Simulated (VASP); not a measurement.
Level of theory: PBEsol GGA, VASP's PBE PAW potentials (set 64) (plane waves; VASP).

VASP input:

File KPOINTS:
```
K-points
0
Gamma
 6 6 4
0 0 0
```

### POSCAR
```
ZrS2
1.0
  1.8148408038  -3.1433965014   0.0000000000
  1.8148408038   3.1433965014   0.0000000000
  0.0000000000   0.0000000000   5.8256052201
Zr S
1 2
Cartesian
  0.0000000000   0.0000000000   0.0000000000
  1.8148408038   1.0478009294   1.4534388811
  1.8148408038  -1.0478009294   4.3721663390
```

### INCAR
```
SYSTEM = ZrS2
PREC = Accurate
ENCUT = 480
EDIFF = 1E-7
NELM = 100
ALGO = Normal
LREAL = .FALSE.
LASPH = .TRUE.
ISMEAR = 0
SIGMA = 0.05
GGA = PS
LMAXMIX = 4
LWAVE = .FALSE.
LCHARG = .FALSE.
ISIF = 2
```

POTCAR, in this order: Zr_sv S (PBE.64 set). Program: vasp_std.

The resulting files:

File OSZICAR:
```
       N       E                     dE             d eps       ncg     rms          rms(c)
DAV:   1     0.164548750959E+03    0.16455E+03   -0.11809E+04   768   0.131E+03
DAV:   2    -0.152389879590E+02   -0.17979E+03   -0.17805E+03  1008   0.311E+02
DAV:   3    -0.243438248064E+02   -0.91048E+01   -0.90930E+01  1384   0.635E+01
DAV:   4    -0.244917487896E+02   -0.14792E+00   -0.14791E+00  1056   0.767E+00
DAV:   5    -0.244957827458E+02   -0.40340E-02   -0.40339E-02  1264   0.101E+00    0.177E+01
DAV:   6    -0.226300062072E+02    0.18658E+01   -0.76190E+00   912   0.158E+01    0.853E+00
DAV:   7    -0.225489174372E+02    0.81089E-01   -0.65403E-01  1176   0.485E+00    0.348E+00
DAV:   8    -0.225479983207E+02    0.91912E-03   -0.69409E-02  1032   0.182E+00    0.787E-01
DAV:   9    -0.225476965445E+02    0.30178E-03   -0.83047E-03  1048   0.681E-01    0.400E-01
DAV:  10    -0.225478460001E+02   -0.14946E-03   -0.18194E-03  1112   0.323E-01    0.170E-01
DAV:  11    -0.225477933227E+02    0.52677E-04   -0.20663E-04  1024   0.102E-01    0.442E-02
DAV:  12    -0.225478081147E+02   -0.14792E-04   -0.47532E-05   960   0.457E-02    0.232E-02
DAV:  13    -0.225478067536E+02    0.13611E-05   -0.33839E-06  1080   0.104E-02    0.977E-03
DAV:  14    -0.225478068694E+02   -0.11585E-06   -0.93300E-07  1048   0.551E-03    0.162E-03
DAV:  15    -0.225478069059E+02   -0.36477E-07   -0.60586E-08   624   0.156E-03
   1 F= -.22547807E+02 E0= -.22547807E+02  d E =-.169092E-23
```

OUTCAR:
```
------------------------ aborting loop because EDIFF is reached ----------------------------------------
  FORCE on cell =-STRESS in cart. coord.  units (eV):
  Direction    XX          YY          ZZ          XY          YZ          ZX
  --------------------------------------------------------------------------------------
  Total        0.0159970      0.0159970      0.0277434      0.0000000     -0.0000000     -0.0000000
  in kB        0.3856040      0.3856040      0.6687456      0.0000000     -0.0000000     -0.0000000
  external PRESSURE =       0.4799846 kB  Pullay stress =       0.0000000 kB
  volume of cell :       66.47
      direct lattice vectors                 reciprocal lattice vectors
     1.814840804 -3.143396501  0.000000000     0.275506259 -0.159063612  0.000000000
     1.814840804  3.143396501  0.000000000     0.275506259  0.159063612  0.000000000
     0.000000000  0.000000000  5.825605220     0.000000000  0.000000000  0.171655985
 POSITION                                       TOTAL-FORCE (eV/Angst)
 -----------------------------------------------------------------------------------
      0.00000      0.00000      0.00000        -0.000000      0.000000      0.000000
      1.81484      1.04780      1.45344        -0.000000      0.000000     -0.020818
      1.81484     -1.04780      4.37217         0.000000     -0.000000      0.020818
 -----------------------------------------------------------------------------------
    total drift:                               -0.000000      0.000000      0.000000
  FREE ENERGIE OF THE ION-ELECTRON SYSTEM (eV)
  ---------------------------------------------------
  free  energy   TOTEN  =       -22.5478069059 eV

  energy  without entropy=      -22.5478069059  energy(sigma->0) =      -22.54780691
```
(Selected blocks of OUTCAR.)

File OUTCAR:
```
 val. band max:        4.8913188614   @ k =   0.0000   0.0000   0.0000

 cond. band min:       5.6111254461   @ k =   0.5000   0.0000   0.5000


 Fermi energy:         5.2311676879

 k-point     1 :       0.0000    0.0000    0.0000
  band No.  band energies     occupation
      1     -43.9732      2.00000
      2     -22.0942      2.00000
      3     -21.9206      2.00000
      4     -21.9205      2.00000
      5      -7.9781      2.00000
      6      -6.3908      2.00000
      7       0.1996      2.00000
      8       2.0107      2.00000
      9       2.0107      2.00000
     10       4.7786      2.00000
     11       4.7786      2.00000
     12       4.8913      2.00000
     13       6.3683      0.00000
     14       6.3683      0.00000
     15       7.0850      0.00000
     16       9.7528      0.00000

 k-point     2 :       0.1667    0.0000    0.0000
  band No.  band energies     occupation
      1     -43.9676      2.00000
      2     -22.0776      2.00000
      3     -21.9971      2.00000
      4     -21.9369      2.00000
      5      -7.6863      2.00000
      6      -6.4645      2.00000
      7       0.5949      2.00000
      8       1.7714      2.00000
      9       2.1736      2.00000
     10       3.2494      2.00000
     11       4.1384      2.00000
     12       4.7746      2.00000
     13       6.3721      0.00000
     14       7.1091      0.00000
     15       7.4250      0.00000
     16       9.4485      0.00000

 k-point     3 :       0.3333    0.0000    0.0000
  band No.  band energies     occupation
      1     -43.9563      2.00000
      2     -22.1474      2.00000
      3     -22.0430      2.00000
      4     -21.9695      2.00000
      5      -7.0768      2.00000
      6      -6.5647      2.00000
      7       1.0333      2.00000
      8       1.5982      2.00000
      9       1.9700      2.00000
     10       2.3509      2.00000
     11       3.6309      2.00000
     12       3.7251      2.00000
     13       5.9965      0.00000
...
```

Without a dispersion term in the relaxation, distances and binding between the weakly bound layers, chains or molecules are unreliable, and so is what depends on them.

The compound is ZrS2 in the 1T layered structure. It was relaxed first.
